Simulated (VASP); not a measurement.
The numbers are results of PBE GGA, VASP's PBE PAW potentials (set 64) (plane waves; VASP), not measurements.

The input files of a VASP run:

**POSCAR**
```
C31Si31
1
    8.7583314356     0.0000000000     0.0000000000
    0.0000000000     8.7583314356    -0.0000000000
   -0.0000000000    -0.0000000000     8.7583314356
Si C
31 31
Direct
  0.5000000000   0.0000000000   0.0000000000
  0.7500000000   0.2500000000   0.0000000000
  0.7500000000   0.0000000000   0.2500000000
  0.0000000000   0.0000000000   0.0000000000
  0.2500000000   0.2500000000   0.0000000000
  0.5000000000   0.5000000000   0.0000000000
  0.7500000000   0.7500000000   0.0000000000
  0.2500000000   0.0000000000   0.2500000000
  0.5002750000   0.2554940000   0.2473280000
  0.7526190000   0.4985330000   0.2498130000
  0.5000000000   0.0000000000   0.5000000000
  0.7449250000   0.2514860000   0.4952620000
  0.7500000000   0.0000000000   0.7500000000
  0.0000000000   0.5000000000   0.0000000000
  0.2500000000   0.7500000000   0.0000000000
  0.0000000000   0.2500000000   0.2500000000
  0.2549640000   0.4956990000   0.2537770000
  0.5033510000   0.7522900000   0.2500750000
  0.0000000000   0.0000000000   0.5000000000
  0.2445000000   0.2510120000   0.5022010000
  0.7458130000   0.7474860000   0.5017320000
  0.2500000000   0.0000000000   0.7500000000
  0.5026710000   0.2479020000   0.7465270000
  0.7511670000   0.4954090000   0.7555500000
  0.0000000000   0.7500000000   0.2500000000
  0.0000000000   0.5000000000   0.5000000000
  0.2518520000   0.7482540000   0.4974030000
  0.0000000000   0.2500000000   0.7500000000
  0.2517840000   0.5010360000   0.7545190000
  0.4986510000   0.7453220000   0.7451110000
  0.0000000000   0.7500000000   0.7500000000
  0.6250000000   0.1250000000   0.1250000000
  0.8750000000   0.3750000000   0.1250000000
  0.8750000000   0.1250000000   0.3750000000
  0.1250000000   0.1250000000   0.1250000000
  0.3750000000   0.3750000000   0.1250000000
  0.6250000000   0.6250000000   0.1250000000
  0.8750000000   0.8750000000   0.1250000000
  0.3750000000   0.1250000000   0.3750000000
  0.8750000000   0.6250000000   0.3750000000
  0.6250000000   0.1250000000   0.6250000000
  0.8750000000   0.3750000000   0.6250000000
  0.8750000000   0.1250000000   0.8750000000
  0.1250000000   0.6250000000   0.1250000000
  0.3750000000   0.8750000000   0.1250000000
  0.1250000000   0.3750000000   0.3750000000
  0.3739950000   0.6268990000   0.3697100000
  0.6250000000   0.8750000000   0.3750000000
  0.1250000000   0.1250000000   0.6250000000
  0.3734070000   0.3766540000   0.6219150000
  0.6233090000   0.6273450000   0.6290460000
  0.8750000000   0.8750000000   0.6250000000
  0.3750000000   0.1250000000   0.8750000000
  0.6250000000   0.3750000000   0.8750000000
  0.8750000000   0.6250000000   0.8750000000
  0.1250000000   0.8750000000   0.3750000000
  0.1250000000   0.6250000000   0.6250000000
  0.3750000000   0.8750000000   0.6250000000
  0.1250000000   0.3750000000   0.8750000000
  0.3750000000   0.6250000000   0.8750000000
  0.6250000000   0.8750000000   0.8750000000
  0.1250000000   0.8750000000   0.8750000000
```

**INCAR**
```
SYSTEM = C31Si31
PREC = Normal
ENCUT = 400
EDIFF = 1E-5
NELM = 100
ALGO = Fast
LREAL = Auto
LASPH = .TRUE.
ISMEAR = 0
SIGMA = 0.05
GGA = PE
LWAVE = .FALSE.
LCHARG = .FALSE.
NELMIN = 4
ISYM = 0
NELECT = 246.0
IBRION = 2
ISIF = 2
NSW = 60
EDIFFG = -0.03
```

KPOINTS:
```
Automatic mesh
0
Gamma
1 1 1
0 0 0
```

POTCAR, in this order: Si C (PBE.64 set). Program: vasp_gam.

What VASP printed:

OSZICAR:
```
...
RMM:   5    -0.473029505895E+03   -0.19336E-03   -0.28753E-03   330   0.120E-01    0.697E-02
RMM:   6    -0.473029551885E+03   -0.45991E-04   -0.61632E-04   326   0.552E-02    0.232E-02
RMM:   7    -0.473029554006E+03   -0.21210E-05   -0.13065E-04   308   0.268E-02    0.143E-02
RMM:   8    -0.473029556687E+03   -0.26804E-05   -0.43518E-05   233   0.146E-02
   4 F= -.47302956E+03 E0= -.47302956E+03  d E =-.184755E+00
       N       E                     dE             d eps       ncg     rms          rms(c)
DAV:   1    -0.473038059718E+03   -0.85057E-02   -0.19169E+00   348   0.353E+00    0.369E-01
RMM:   2    -0.473038820386E+03   -0.76067E-03   -0.26383E-02   310   0.403E-01    0.182E-01
RMM:   3    -0.473038616101E+03    0.20428E-03   -0.52090E-03   312   0.166E-01    0.768E-02
RMM:   4    -0.473038732520E+03   -0.11642E-03   -0.12961E-03   333   0.749E-02    0.405E-02
RMM:   5    -0.473038746587E+03   -0.14067E-04   -0.19690E-04   320   0.322E-02    0.215E-02
RMM:   6    -0.473038750664E+03   -0.40773E-05   -0.46451E-05   243   0.156E-02
   5 F= -.47303875E+03 E0= -.47303875E+03  d E =-.193949E+00
       N       E                     dE             d eps       ncg     rms          rms(c)
DAV:   1    -0.473122065036E+03   -0.83318E-01   -0.21538E+01   310   0.118E+01    0.123E+00
RMM:   2    -0.473128021947E+03   -0.59569E-02   -0.30006E-01   310   0.138E+00    0.607E-01
RMM:   3    -0.473125820857E+03    0.22011E-02   -0.58181E-02   312   0.566E-01    0.262E-01
RMM:   4    -0.473127124143E+03   -0.13033E-02   -0.16337E-02   327   0.260E-01    0.148E-01
RMM:   5    -0.473127194645E+03   -0.70503E-04   -0.25416E-03   327   0.115E-01    0.910E-02
RMM:   6    -0.473127234518E+03   -0.39873E-04   -0.90784E-04   315   0.625E-02    0.216E-02
RMM:   7    -0.473127227516E+03    0.70017E-05   -0.17697E-04   309   0.307E-02    0.156E-02
RMM:   8    -0.473127231965E+03   -0.44488E-05   -0.65015E-05   261   0.158E-02
   6 F= -.47312723E+03 E0= -.47312723E+03  d E =-.884813E-01
       N       E                     dE             d eps       ncg     rms          rms(c)
DAV:   1    -0.473127240253E+03   -0.12736E-04   -0.18715E-03   364   0.111E-01    0.122E-02
RMM:   2    -0.473127241402E+03   -0.11489E-05   -0.30076E-05   218   0.136E-02    0.605E-03
RMM:   3    -0.473127241525E+03   -0.12309E-06   -0.60002E-06   186   0.574E-03    0.335E-03
RMM:   4    -0.473127241659E+03   -0.13422E-06   -0.12665E-06   155   0.260E-03
   7 F= -.47312724E+03 E0= -.47312724E+03  d E =-.884910E-01
       N       E                     dE             d eps       ncg     rms          rms(c)
DAV:   1    -0.473155656764E+03   -0.28415E-01   -0.85838E+00   318   0.764E+00    0.804E-01
RMM:   2    -0.473158798313E+03   -0.31415E-02   -0.12923E-01   310   0.920E-01    0.389E-01
RMM:   3    -0.473157794429E+03    0.10039E-02   -0.23889E-02   311   0.371E-01    0.172E-01
RMM:   4    -0.473158204505E+03   -0.41008E-03   -0.65273E-03   329   0.168E-01    0.100E-01
RMM:   5    -0.473158229850E+03   -0.25344E-04   -0.10815E-03   327   0.740E-02    0.545E-02
RMM:   6    -0.473158245066E+03   -0.15216E-04   -0.31676E-04   311   0.399E-02    0.123E-02
RMM:   7    -0.473158245908E+03   -0.84227E-06   -0.61144E-05   264   0.187E-02
   8 F= -.47315825E+03 E0= -.47315825E+03  d E =-.310042E-01
       N       E                     dE             d eps       ncg     rms          rms(c)
DAV:   1    -0.473158743478E+03   -0.49841E-03   -0.11364E-01   356   0.875E-01    0.950E-02
RMM:   2    -0.473158778170E+03   -0.34692E-04   -0.17187E-03   310   0.106E-01    0.448E-02
RMM:   3    -0.473158761248E+03    0.16922E-04   -0.31834E-04   311   0.428E-02    0.203E-02
RMM:   4    -0.473158766054E+03   -0.48057E-05   -0.84844E-05   304   0.193E-02
   9 F= -.47315877E+03 E0= -.47315877E+03  d E =-.315244E-01
       N       E                     dE             d eps       ncg     rms          rms(c)
DAV:   1    -0.473166712638E+03   -0.79514E-02   -0.15483E+00   324   0.329E+00    0.344E-01
RMM:   2    -0.473167938794E+03   -0.12262E-02   -0.27659E-02   310   0.428E-01    0.167E-01
RMM:   3    -0.473167691593E+03    0.24720E-03   -0.44842E-03   310   0.167E-01    0.723E-02
RMM:   4    -0.473167756289E+03   -0.64696E-04   -0.12043E-03   324   0.755E-02    0.345E-02
RMM:   5    -0.473167771358E+03   -0.15069E-04   -0.20755E-04   330   0.322E-02    0.223E-02
RMM:   6    -0.473167773702E+03   -0.23438E-05   -0.44202E-05   240   0.153E-02
  10 F= -.47316777E+03 E0= -.47316777E+03  d E =-.900765E-02
       N       E                     dE             d eps       ncg     rms          rms(c)
DAV:   1    -0.473167797161E+03   -0.25803E-04   -0.49598E-03   356   0.186E-01    0.199E-02
RMM:   2    -0.473167801487E+03   -0.43258E-05   -0.95128E-05   310   0.249E-02    0.991E-03
RMM:   3    -0.473167801327E+03    0.15928E-06   -0.18011E-05   192   0.102E-02    0.485E-03
RMM:   4    -0.473167801580E+03   -0.25213E-06   -0.34674E-06   183   0.422E-03
  11 F= -.47316780E+03 E0= -.47316780E+03  d E =-.903553E-02
       N       E                     dE             d eps       ncg     rms          rms(c)
DAV:   1    -0.473170173982E+03   -0.23727E-02   -0.44776E-01   316   0.180E+00    0.176E-01
RMM:   2    -0.473170453784E+03   -0.27980E-03   -0.78128E-03   310   0.224E-01    0.865E-02
RMM:   3    -0.473170409026E+03    0.44757E-04   -0.14682E-03   312   0.904E-02    0.435E-02
RMM:   4    -0.473170429754E+03   -0.20728E-04   -0.41653E-04   328   0.420E-02    0.243E-02
RMM:   5    -0.473170431075E+03   -0.13211E-05   -0.62583E-05   271   0.183E-02
  12 F= -.47317043E+03 E0= -.47317043E+03  d E =-.262950E-02
       N       E                     dE             d eps       ncg     rms          rms(c)
DAV:   1    -0.473170432953E+03   -0.31996E-05   -0.51109E-04   356   0.623E-02    0.549E-03
RMM:   2    -0.473170433816E+03   -0.86279E-06   -0.11438E-05   184   0.865E-03    0.312E-03
RMM:   3    -0.473170433794E+03    0.22483E-07   -0.12315E-06   178   0.301E-03    0.215E-03
RMM:   4    -0.473170433683E+03    0.11038E-06   -0.94419E-08    67   0.155E-03
  13 F= -.47317043E+03 E0= -.47317043E+03  d E =-.263210E-02
       N       E                     dE             d eps       ncg     rms          rms(c)
DAV:   1    -0.473171318240E+03   -0.88445E-03   -0.14869E-01   316   0.104E+00    0.103E-01
RMM:   2    -0.473171383908E+03   -0.65667E-04   -0.24658E-03   310   0.127E-01    0.482E-02
RMM:   3    -0.473171363379E+03    0.20529E-04   -0.52302E-04   313   0.522E-02    0.233E-02
RMM:   4    -0.473171371206E+03   -0.78274E-05   -0.13450E-04   320   0.240E-02    0.133E-02
RMM:   5    -0.473171371959E+03   -0.75311E-06   -0.21225E-05   194   0.109E-02
  14 F= -.47317137E+03 E0= -.47317137E+03  d E =-.938276E-03
       N       E                     dE             d eps       ncg     rms          rms(c)
DAV:   1    -0.473171372711E+03   -0.15044E-05   -0.34486E-05   292   0.157E-02    0.275E-03
RMM:   2    -0.473171372828E+03   -0.11757E-06   -0.29514E-06   177   0.462E-03    0.174E-03
RMM:   3    -0.473171372818E+03    0.10303E-07   -0.24107E-07    85   0.191E-03    0.101E-03
RMM:   4    -0.473171372825E+03   -0.69995E-08   -0.22369E-07    67   0.172E-03
  15 F= -.47317137E+03 E0= -.47317137E+03  d E =-.939141E-03
       N       E                     dE             d eps       ncg     rms          rms(c)
DAV:   1    -0.473171762107E+03   -0.38929E-03   -0.70582E-02   316   0.717E-01    0.690E-02
RMM:   2    -0.473171799468E+03   -0.37361E-04   -0.11762E-03   310   0.868E-02    0.328E-02
RMM:   3    -0.473171795406E+03    0.40615E-05   -0.26322E-04   314   0.364E-02    0.171E-02
RMM:   4    -0.473171798818E+03   -0.34122E-05   -0.61542E-05   263   0.167E-02
  16 F= -.47317180E+03 E0= -.47317180E+03  d E =-.425993E-03
```

**OUTCAR**
```
------------------------ aborting loop because EDIFF is reached ----------------------------------------
  FORCE on cell =-STRESS in cart. coord.  units (eV):
  Direction    XX          YY          ZZ          XY          YZ          ZX
  --------------------------------------------------------------------------------------
  Total      -25.7544628    -25.7504898    -25.7778950     -6.0241524      6.0050635     -6.0239482
  in kB      -61.4184640    -61.4089891    -61.4743443    -14.3662165     14.3206937    -14.3657294
  external PRESSURE =     -61.4339325 kB  Pullay stress =       0.0000000 kB
  volume of cell :      671.84
      direct lattice vectors                 reciprocal lattice vectors
     8.758331436  0.000000000  0.000000000     0.114176999  0.000000000  0.000000000
     0.000000000  8.758331436  0.000000000     0.000000000  0.114176999  0.000000000
     0.000000000  0.000000000  8.758331436     0.000000000  0.000000000  0.114176999
 POSITION                                       TOTAL-FORCE (eV/Angst)
 -----------------------------------------------------------------------------------
      4.38857      0.00324      0.00330         0.002706      0.003214     -0.001390
      6.58006      2.17727      8.74507         0.001346      0.005822     -0.001113
      6.58030      8.74473      2.17721        -0.004015      0.005521      0.001122
      0.00522      8.75232      8.75223        -0.003581      0.004153     -0.001651
      2.19174      2.18073      0.00041         0.002865      0.006834     -0.006098
      4.37983      4.37761      8.74844         0.007046     -0.005425     -0.002773
      6.57654      6.56585      0.00055         0.000910     -0.003625     -0.008952
      2.19180      0.00049      2.18089        -0.002060     -0.001126     -0.003612
      4.38461      2.14930      2.14980        -0.002657      0.006764      0.006863
      6.60851      4.37324      2.14964        -0.008486      0.000620      0.002362
      4.37999      8.74841      4.37795        -0.003390     -0.006176     -0.004825
      6.60696      2.14985      4.37189         0.000257      0.012299      0.007592
      6.57664      0.00068      6.56571        -0.000646     -0.001886      0.004049
      8.75421      4.36904      0.00291        -0.002294     -0.001070      0.006323
      2.18570      6.57162      0.00098         0.002548     -0.006016      0.002920
      0.01287      2.17729      2.17716        -0.008442      0.007613      0.001251
      2.19108      4.34790      2.19525        -0.003018      0.009667     -0.006065
      4.40898      6.56709      2.19496        -0.002289     -0.007536     -0.006627
      8.75397      0.00367      4.36808        -0.004455      0.000384      0.011497
      2.19061      2.19482      4.34887         0.006272      0.001386      0.000519
      6.56221      6.56650      4.34844         0.002993     -0.001239      0.007575
      2.18598      0.00133      6.57195         0.001645     -0.001000     -0.010176
      4.40920      2.19499      6.56630         0.006270      0.002184      0.005664
      6.56269      4.34854      6.56675        -0.001947     -0.008830      0.002726
      8.75686      6.56568      2.18051         0.005199      0.000103      0.001404
      0.00936      4.37769      4.37760        -0.001925     -0.003870      0.001260
      2.17664      6.58088      4.41487         0.002880     -0.007796      0.005896
      8.75678      2.18128      6.56532         0.000057     -0.002213      0.005665
      2.17696      4.41544      6.58073         0.006499     -0.003931     -0.006554
      4.34192      6.58000      6.58030        -0.002672      0.005818      0.004993
      8.75634      6.57199      6.57110        -0.002060     -0.008449      0.000766
      5.49614      1.09124      1.09128        -0.005405     -0.001694      0.005609
      7.66638      3.26155      1.09095        -0.002436      0.003307      0.009728
      7.66596      1.09155      3.26097        -0.001339      0.001594      0.003316
      1.10030      1.08920      1.08902         0.003333      0.003307      0.006935
      3.31094      3.28820      1.10631        -0.003890     -0.005197     -0.005811
      5.46947      5.44670      1.10624        -0.003550      0.005852     -0.002610
      7.66823      7.65708      1.08882        -0.004394      0.002274      0.009230
      3.31049      1.10587      3.28847        -0.000267     -0.003890     -0.001392
      7.65177      5.44701      3.28837         0.000317      0.001665     -0.001631
      5.46924      1.10606      5.44650         0.002126     -0.003190      0.005359
      7.65092      3.28824      5.44625         0.007127      0.001256      0.002418
      7.66843      1.08963      7.65724        -0.008087     -0.001752     -0.002870
      1.08996      5.47940      1.09251         0.002784     -0.000546      0.004114
      3.27752      7.66762      1.09204         0.005876     -0.001678      0.011289
      1.09402      3.27587      3.27607        -0.000646     -0.002302      0.002009
      3.14799      5.60929      3.17150         0.004440      0.001566     -0.005271
      5.48159      7.66357      3.27604        -0.003972      0.000856     -0.000851
      1.08970      1.09255      5.47976         0.003134      0.002089     -0.005168
      3.14904      3.17223      5.60909        -0.010584     -0.004634     -0.004436
      5.58521      5.60864      5.60963         0.013092      0.004989     -0.015219
      7.66472      7.66785      5.47939        -0.002801     -0.002991     -0.005439
      3.27843      1.09266      7.66725        -0.008592      0.005588      0.002517
      5.48161      3.27563      7.66365        -0.001902      0.007151     -0.000634
      7.66509      5.47981      7.66735        -0.005510      0.002292     -0.002201
      1.08338      7.67390      3.27906        -0.003165      0.005011     -0.005020
      1.08367      5.47829      5.47853        -0.003729     -0.001792     -0.014350
      3.27886      7.67380      5.47858         0.009797      0.004882     -0.012134
      1.08364      3.27999      7.67357        -0.002258     -0.018523      0.003938
      3.27900      5.47842      7.67413         0.008313     -0.009323      0.003373
      5.47772      7.67368      7.67391         0.009928      0.004437     -0.002257
      1.09423      7.66316      7.66300         0.006703     -0.002793     -0.003151
 -----------------------------------------------------------------------------------
    total drift:                               -0.020549      0.022054      0.022397
  FREE ENERGIE OF THE ION-ELECTRON SYSTEM (eV)
  ---------------------------------------------------
  free  energy   TOTEN  =      -473.1717988184 eV

  energy  without entropy=     -473.1717988184  energy(sigma->0) =     -473.17179882

 reached required accuracy - stopping structural energy minimisation
```
(Selected blocks of OUTCAR.)

### CONTCAR
```
C31Si31
   1.00000000000000
     8.7583314356000006    0.0000000000000000    0.0000000000000000
     0.0000000000000000    8.7583314356000006    0.0000000000000000
     0.0000000000000000    0.0000000000000000    8.7583314356000006
  Si              C
    31    31
Direct
     0.5010733335441704    0.0003697094623135    0.0003765699760526
     0.7512911800104436    0.2485936757313601    0.9984864026403178
     0.7513184443217961    0.9984465116481205    0.2485868722573651
     0.0005956461690909    0.9993139237864075    0.9993032388324166
     0.2502465794357985    0.2489889105450583    0.0000471008168523
     0.5000760792381914    0.4998228131814600    0.9988706079867667
     0.7508896134323463    0.7496691545228283    0.0000630423618666
     0.2502527097889297    0.0000562138721843    0.2490071387763256
     0.5006214016269142    0.2454003284160194    0.2454578348696387
     0.7545403487086377    0.4993237817225894    0.2454394740396620
     0.5000942820242273    0.9988673693467008    0.4998612725237926
     0.7543626895127719    0.2454631454258858    0.4991690724012008
     0.7509014410357974    0.0000771441246634    0.7496530664398284
     0.9995297712165682    0.4988443690535189    0.0003327055078293
     0.2495562789103660    0.7503281916305882    0.0001124395432417
     0.0014694094619000    0.2485968266143861    0.2485812400693274
     0.2501711810535502    0.4964297624558637    0.2506472208518196
     0.5034040345210528    0.7498108091490800    0.2506140417667014
     0.9995024831434862    0.0004191785075419    0.4987343983917571
     0.2501171496216081    0.2505975030210922    0.4965409094964948
     0.7492538784224347    0.7497430916937601    0.4964919149476172
     0.2495888095672879    0.0001518491294888    0.7503650062274225
     0.5034289013661306    0.2506178493988960    0.7497202132393038
     0.7493080505545533    0.4965028568722280    0.7497718292786187
     0.9998317595565293    0.7496496647691436    0.2489637527990590
     0.0010687707776736    0.4998311164269992    0.4998210272521798
     0.2485223126279261    0.7513855659985649    0.5040766655832326
     0.9998231526315611    0.2490520238739430    0.7496088614781925
     0.2485587133802146    0.5041420273768663    0.7513685449185138
     0.4957473471320074    0.7512844565488456    0.7513194150450634
     0.9997728118237178    0.7503697077094873    0.7502687744615607
     0.6275325378442622    0.1245949028167321    0.1245986299158269
     0.8753240526580394    0.3723935180961391    0.1245617333827879
     0.8752764694058226    0.1246301528091461    0.3723273132971500
     0.1256292138985117    0.1243618448423570    0.1243407129674405
     0.3780330164281057    0.3754367569553338    0.1263154192368837
     0.6244872282918064    0.6218873465927524    0.1263068005369874
     0.8755358795686633    0.8742619834169492    0.1243187194806528
     0.3779816627730587    0.1262645801062619    0.3754679418050826
     0.8736556144451663    0.6219227894745171    0.3754562480141705
     0.6244615700106357    0.1262870276370773    0.6218655769136617
     0.8735586714731712    0.3754414769730896    0.6218361809488708
     0.8755583894162484    0.1244103926666690    0.8742803926287580
     0.1244487333106552    0.6256210346327190    0.1247396470455907
     0.3742173157173880    0.8754652807866415    0.1246861784432165
     0.1249121277049524    0.3740284835799467    0.3740523339209240
     0.3594279095857318    0.6404517542578626    0.3621124966529512
     0.6258712950710447    0.8750038490692533    0.3740487697271107
     0.1244187501724771    0.1247440562942101    0.6256621011233916
     0.3595484652883293    0.3621957105717553    0.6404295076902706
     0.6377027956218095    0.6403777562446801    0.6404908615468851
     0.8751341774830159    0.8754920075711178    0.6256198601928346
     0.3743214570926662    0.1247567485292756    0.8754238973445130
     0.6258741021716185    0.3740021493041903    0.8750128480819903
     0.8751767644093031    0.6256677410454591    0.8754348747928542
     0.1236969519470384    0.8761824484876004    0.3743935381074269
     0.1237306403823455    0.6254950598877913    0.6255219771508340
     0.3743699861487369    0.8761715282482251    0.6255274835099405
     0.1237267636183560    0.3744995465674296    0.8761448979247516
     0.3743867348064290    0.6255092828488832    0.8762089257389210
     0.6254296778330830    0.8761578797446598    0.8761836273410744
     0.1249354808038606    0.8749563779254098    0.8749388497562294
```

At this cut-off the stress carries a Pulay error, which pulls relaxed volumes low. The cell is charged, with a uniform compensating background. The supercell is sampled at Γ alone, which is coarse: total energies, pressure and levels can be off, energies of defects by several tenths of an eV.

The cell is a supercell with a defect, built from SiC (zinc blende): vac_Si-vac_C, charge +2. The run is not spin-polarised, so no state with unpaired spins was tried.
